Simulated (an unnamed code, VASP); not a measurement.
**Cross-check of Cr2CS2 (Cr2CS2 MXene monolayer) between VASP and the unnamed code**

Wanted: the spread between two codes on one cell, functional and k mesh. The structure shown is the start of the unnamed-code relaxation below; VASP solves that cell, so the two are compared at the walk's first step.

Program: the unnamed code. Level of theory: plane waves, with VASP 6.6.1 beside it; PBE with D3(BJ). Results are calculated unless marked as measured.

### Step 1. Set-up

The cell holds 5 atoms: 2 S, 2 Cr and 1 C. Its edges and angles: a = 2.836 Å, b = 2.836 Å, c = 41.971 Å, α = 90.0°, β = 90.0°, γ = 120.0°. Vacuum lies along c.

As a file:

```cif
data_structure
_symmetry_space_group_name_H-M 'P 1'
_symmetry_Int_Tables_number 1
_cell_length_a 2.8360
_cell_length_b 2.8360
_cell_length_c 41.9714
_cell_angle_alpha 90.000
_cell_angle_beta 90.000
_cell_angle_gamma 120.000
_cell_volume 292.34
loop_
_atom_site_label
_atom_site_type_symbol
_atom_site_fract_x
_atom_site_fract_y
_atom_site_fract_z
_atom_site_occupancy
S1 S 0.33333 0.66667 0.43482 1
S2 S 0.66667 0.33333 0.56518 1
Cr3 Cr 0.66667 0.33333 0.47334 1
Cr4 Cr 0.33333 0.66667 0.52666 1
C5 C 0.00000 0.00000 0.50000 1
```

### Step 2. The unnamed code: relaxation, PBE with D3(BJ)

The unnamed code runs on its PAW soft_1 files.

The two programs are compared at the cell with which this relaxation starts, whose forces are those of its first step.

File input.yaml:

```yaml
crystal:
  lattice:
    - [2.835976, 0.0, 0.0]
    - [-1.417988, 2.4560272605, 0.0]
    - [0.0, 0.0, 41.9713777367]
  atoms:
    - { symbol: S, position: [0.3333333333, 0.6666666667, 0.4348201318] }
    - { symbol: Cr, position: [0.6666666667, 0.3333333333, 0.4733389602], spin: 2.0 }
    - { symbol: C, position: [0.0, 0.0, 0.5] }
    - { symbol: Cr, position: [0.3333333333, 0.6666666667, 0.5266610398], spin: 2.0 }
    - { symbol: S, position: [0.6666666667, 0.3333333333, 0.5651798682] }
  periodic: [true, true, false]
magnetization:
  spin_polarized: true
kpoints:
  mp_grid: { grid: [12, 12, 1] }
hamiltonian:
  xc: pbe
  dispersion: d3bj
  pseudopotentials: { kind: paw, paw: { folder: soft_1 } }
scf:
  occupations: { method: fermi_dirac, width: 0.05 }
  convergence: { dr2_threshold: 1.0e-09 }
relax:
  f_tol: 0.004
  max_steps: 90
  cell: {}
output:
  write_potential: true
  write_density: true
  volumetric_format: npy
```

On the command line:

```
> dft run input.yaml --threads 2 --pin off --max-ram 3072MiB --backend cpu --events-out ev --progress --plain --runs-dir out
```

Numbers of over 12 decimals in the logs are rounded to 6 here.

Output:

```text
Warning: relax.cell: scf.convergence.dr2_threshold = 1e-9 eV is looser than the 2.08887294505e-10 eV advised for a relaxation that steers and ends on the stress (1e-10 eV for each atom of the cell: 5, times the square of relax.cell.stress_2d_tol = 0.05 N/m over 15.5 Å (the atoms' height at the walk's start and 5 Å past either face), 3.232e-2 GPa, over a crystal's default 0.05). What an SCF threshold leaves in a stress goes as its square root, and in the free energy as the threshold itself, and one threshold admits the most on a small cell: [figures from the program's tests cut] Set scf.convergence.dr2_threshold to 2.08887294505e-10 eV or tighter. [rest of the remark cut]
Engine: dft, aarch64-unknown-linux-gnu
Pseudopotentials: kind: paw
Pseudopotential: S, paw, valence charge 6, recommended cutoff 420 eV (normal), soft_1/S.paw
Pseudopotential: Cr, paw, valence charge 14, recommended cutoff 420 eV (normal), soft_1/Cr.paw
Pseudopotential: C, paw, valence charge 4, recommended cutoff 420 eV (normal), soft_1/C.paw
Functional definition: PBE
  parameter kappa = 0.804
  parameter beta = 0.066725
  exchange = pbe_x(kappa = kappa, mu = beta*pi^2/3)
  correlation = pbe_c(beta = beta)
Crystal: 5 atoms, lattice volume = 292.340 Å³
Basis set: ecut = 420 eV, 5757 PW (Γ), exchange–correlation on 40×40×576 points (8 copies of the dense FFT grid, shifted against one another)
Bands: 29, of which v1, the nominal top of the filled ones, is band 22 counted from 1 (21 counted from 0)
Symmetry: 12 space group operations
Space group: P-3m1 (ITA 164), of the structure as read, at distance tolerance 6.6e-5 Å
Magnetic group: BNS 164.85 (UNI 1315), of the structure as read, at distance tolerance 6.6e-5 Å
k-points: 19 of 144
Non-local potential: S, projectors of the file, l = 0: 2, l = 1: 2, l = 2: 1
Non-local potential: Cr, projectors of the file, l = 0: 3, l = 1: 2, l = 2: 3, l = 3: 1
Non-local potential: C, projectors of the file, l = 0: 2, l = 1: 2, l = 2: 1
PAW form: soft (Blöchl's): semilocal exchange-correlation on the pseudo side does not see the compensation charge
PAW one-centre angular grid: S, 110 points (default); XC on 64 Gauss nodes
PAW one-centre angular grid: Cr, 590 points (default); XC on 64 Gauss nodes
PAW one-centre angular grid: C, 110 points (default); XC on 64 Gauss nodes
Initial density: superposition of atomic densities (neutral atoms: chi_scale 0, normalization atom)
Starting moments: Σ|m| = 4 μB on 2 of 5 sites
Initial wavefunctions: pseudopotential atomic-orbital guess
Functional: x = pbe(κ = 0.804, μ = 0.219515), c = pbe(β = 0.066725)
SCF iter   1: F=—  HF=-8820.968422 eV  |F-HF|=—  |Δ(HF+E_count)|=         —  Δρ=5.88e-2 (↑5.88e-2 ↓3.94e-2)  dr2=3.11e1  dr2_m=6.72e-1  M=2.093 μB ∫|m|=2.737 μB  β_m=0.30  ethr=3.10e-3  ⟨swp⟩=19.4  Hψ=10599  notcnv=0
Mixer restart at iter 1: flushing history
preconditioner: auto → LDOS  [metal: Δε(μ)=0.027 eV  Ē_g=8.879 eV  σ=0.050 eV  W_gap=0.14  n_scr=26 (ndim 8)  ℏωp=11.5 eV  f_vac=0.775  D(μ)=2.68/eV (n_scr^D=16)]
spin=Collinear: LDOS preconditioning applied to the charge; magnetization (m = ρ↑ − ρ↓) channel mixes plain (no charge-response kernel on spin).
SCF iter   2: F=—  HF=-8815.371593 eV  |F-HF|=—  |Δ(HF+E_count)|=    5.60e0  Δρ=3.13e-2 (↑3.13e-2 ↓2.38e-2)  dr2=1.04e1  dr2_m=2.28e-1  M=2.090 μB ∫|m|=2.821 μB  β_m=0.47  ethr=3.10e-3  ⟨swp⟩=4.5  Hψ=3021  notcnv=0  defer=33
SCF iter   3: F=—  HF=-8813.064288 eV  |F-HF|=—  |Δ(HF+E_count)|=    2.31e0  Δρ=5.41e-3 (↑5.41e-3 ↓5.24e-3)  dr2=1.13e-1  dr2_m=3.01e-2  M=1.971 μB ∫|m|=2.689 μB  β_m=0.52  ethr=3.10e-3  ⟨swp⟩=5.1  Hψ=3557  notcnv=0  defer=33
SCF iter   4: F=—  HF=-8813.168961 eV  |F-HF|=—  |Δ(HF+E_count)|=         —  Δρ=9.80e-3 (↑9.80e-3 ↓8.38e-3)  dr2=1.91e-2  dr2_m=2.14e-1  M=1.502 μB ∫|m|=1.988 μB  β_m=0.52  ethr=2.56e-4  ⟨swp⟩=4.0  Hψ=3051  notcnv=0  defer=30
SCF iter   5: F=—  HF=-8813.180213 eV  |F-HF|=—  |Δ(HF+E_count)|=   1.13e-2  Δρ=6.50e-3 (↑6.50e-3 ↓5.31e-3)  dr2=6.69e-3  dr2_m=9.17e-2  M=1.410 μB ∫|m|=1.833 μB  β_m=0.76  ethr=4.35e-5  ⟨swp⟩=2.9  Hψ=2154  notcnv=0  defer=30
SCF iter   6: F=—  HF=-8813.177446 eV  |F-HF|=—  |Δ(HF+E_count)|=   2.77e-3  Δρ=1.23e-3 (↑4.25e-4 ↓1.23e-3)  dr2=2.84e-3  dr2_m=1.68e-3  M=1.234 μB ∫|m|=1.531 μB  β_m=0.87  ethr=1.52e-5  ⟨swp⟩=3.6  Hψ=2891  notcnv=0  defer=30
[...]
SCF iter   8: F=-8813.530413 eV  HF=-8813.530413 eV  |F-HF|=1.76e-10  |Δ(HF+E_count)|=  2.00e-11  Δρ=5.10e-8 (↑5.10e-8 ↓3.50e-8)  dr2=3.79e-11  dr2_m=2.76e-13  M=1.544 μB ∫|m|=1.953 μB  ethr=1.00e-12  ⟨swp⟩=9.1  Hψ=6578  notcnv=0
SCF 9 converged in 8 iterations: F = -8813.530413 eV  dr2 = 3.79e-11
relax step   9: F+E_penalty+E_count = -8813.53041313 eV  Δ(F+E_penalty+E_count) = -6.947e-5 eV  max|allowed force component| = 8.789e-4 eV/Å  Δτ_max = 0.0000 Å  P = +0.027 N/m  Ω = 329.132 Å³  fix = [c, alpha, beta]  reactions: c +0.000 N/m  stress off target by 2.74e-2 N/m on what of the cell is left free  SCF on the basis re-selected at this cell (its energy is not comparable with the rows above)  (8 SCF iters)
basis re-selected at this cell: Δ(F+E_penalty+E_count) = -6.947e-5 eV, ΔP = -0.000 N/m vs the last step (what re-selecting the basis moved, of the pressure what is left beyond the Pulay correction that the steps carried, after the strain that the cell walked since its last selection, with what the two solves' SCF thresholds leave and, on support functions, any second-order correction that the steps lacked; it is no m [...]
WARN: The output density's exchange-correlation potential varies sharply where the density is thin. Do not read a vacuum level from v_tot or v_xc, or from such a field of the output density. On a cell that repeats whose density bears no net charge and no dipole along the vacuum's axis use v_es (v_loc + v_h of the components); under efield.dipole_correction with no amplitude use v_es + v_field, which holds any externa [...]
an SCF from antiferromagnetic starting moments (0.00, -2.00, 0.00, 2.00, 0.00 Bohr magnetons, atom by atom) was not made, so that it is not known whether that order lies lower: the deck asks for what bars it, or types moments that do (magnetization.spin_polarized, in the input reference, names some of the keys), or the run goes by scf.lower_state_search: light, the default, which as a rule tries one only behind a clo [...]
SCF converged after 8 iterations
an eigenvalue changed by more than its tolerance at an iteration that met the thresholds in force, so the SCF went on 2 times, its first undamped step at iteration 6: the last check found none over its tolerance
Magnetization: 1.5444 μB (22.7722 up, 21.2278 down)
Absolute magnetization: 1.9528 μB (∫|ρ↑−ρ↓|, with the PAW one-centre terms)
Spin contamination: 0.0428 ħ² per cell (⟨S²⟩ above its minimum at these occupations)
Per-site moments (μB) at R_I (Å): [(-0.044766, 0.958643), (0.746809, 0.831961), (-0.073290, 0.831961), (0.746809, 0.831961), (-0.044766, 0.958643)]
Free energy (F): -8813.530413 eV
Harris-Foulkes:  -8813.530413 eV  (|F-HF|=1.76e-10)
Internal energy: -8813.499093 eV  (E = F + TS)
E sigma→0 (E₀):  -8813.514753 eV
Entropy (-TS):   -0.031320 eV (-6.264 meV/atom)
Fermi energy:    -5.367130 eV
--- Per-component energies (eV) ---
  E_band       = -1197.882397
  E_kinetic    = 905.828819
  E_local      = -195550.063006  (includes V_loc(G=0)·N_el)
  E_nonlocal   = 176.565429
  E_hartree    = 97177.586050
  E_xc         = -458.298366
  E_vxc        = -520.810976  (∫ρ·V_xc dr)
  E_paw        = -3753.234524  (= ΣΔE_a)
  E_vpaw       = -564.577760  (= ΣTr[D̂ρ^β])
  E_aug_tail   = 0.001830  (compensation charges beyond the density's cutoff)
  E_ewald      = 92689.621492
  E_disp       = -1.506817  (pairwise vdW)
  E_smearing   = -0.031320  (= −TS)
  E_closure    = -0.000000  (closes the sum)
  Σ components = -8813.530413   (vs F -8813.530413, Δ=0.00e0)
--- Forces (eV/Å), atoms counted from 1 ---
  atom   1  S     -0.00000000    -0.00000000    -0.00053439
  atom   2  Cr    -0.00000000    -0.00000000    -0.00087890
  atom   3  C      0.00000000    -0.00000000     0.00000000
  atom   4  Cr     0.00000000     0.00000000     0.00087890
  atom   5  S      0.00000000     0.00000000     0.00053439
  max |Σ_I F_I| component: 1.85e-17 eV/Å
--- 2D stress c σ (N/m, compression-positive) ---
        0.027409       0.000000      -0.000000
       -0.000000       0.027409      -0.000000
       -0.000000      -0.000000       0.000000
  P = ½ c Tr σ = 0.0274 N/m
--- Band table (eV; the first three rows and the last of 38) ---
  k-point 0 ↑: bands = [... 18 lower, -7.0589, -7.0589, -6.5837, -5.6038, -5.6038, -4.3222, -4.3222, -3.4459, ... 3 higher]
  k-point 1 ↑: bands = [... 18 lower, -7.2094, -7.1056, -6.6589, -5.6367, -5.5820, -4.5925, -4.2505, -3.4491, ... 3 higher]
  k-point 2 ↑: bands = [... 18 lower, -7.3252, -7.2600, -6.9191, -5.7707, -5.5993, -4.8565, -4.1692, -4.0915, ... 3 higher]
  k-point 18 ↓: bands = [... 18 lower, -8.6163, -8.6163, -5.2129, -4.9671, -4.9671, -4.0322, -4.0322, -3.8490, ... 3 higher]
  the weakly bound empty levels are not read free of the cell's end (no_gap_told)
--- Relaxed structure (7 steps of the walk, 7 accepted, 2 SCFs on fresh bases) ---
  F+E_penalty+E_count = -8813.53041313 eV   max|allowed force component| = 8.789e-4 eV/Å   (the final SCF, on the basis selected at the relaxed cell)
  cell:  # Å, volume = 329.1315 Å³
    - [3.009143, 0.0, 0]
    - [-1.504571, 2.605994, 0]
    - [0, 0, 41.9713777367]
  atoms:
    - { symbol: S, position: [0.333333, 0.666667, 0.438815] }
    - { symbol: Cr, position: [0.666667, 0.333333, 0.475592] }
    - { symbol: C, position: [0, 0, 0.5] }
    - { symbol: Cr, position: [0.333333, 0.666667, 0.524408] }
    - { symbol: S, position: [0.666667, 0.333333, 0.561185] }
```

The job ended after 1.9 min (2 threads of Arm Neoverse V2, shared host; peak memory 0.78 GiB).

(Part 1 of 2 ends here.)

[Lines on the potential files, build, host, timing and source positions are cut from VASP's logs without a mark.]

[Logs are printed without paths, hosts, clocks, repeated set-up lines and the standing remarks that a program may print on its own settings, such as how far it seeks lower states.]

[Hosts, paths, dates, database ids (printed as entryN), source tags and the programs' standing remarks are cut or masked in the printed files.]

[VASP runs that did not converge can be left out without a line of their own.]
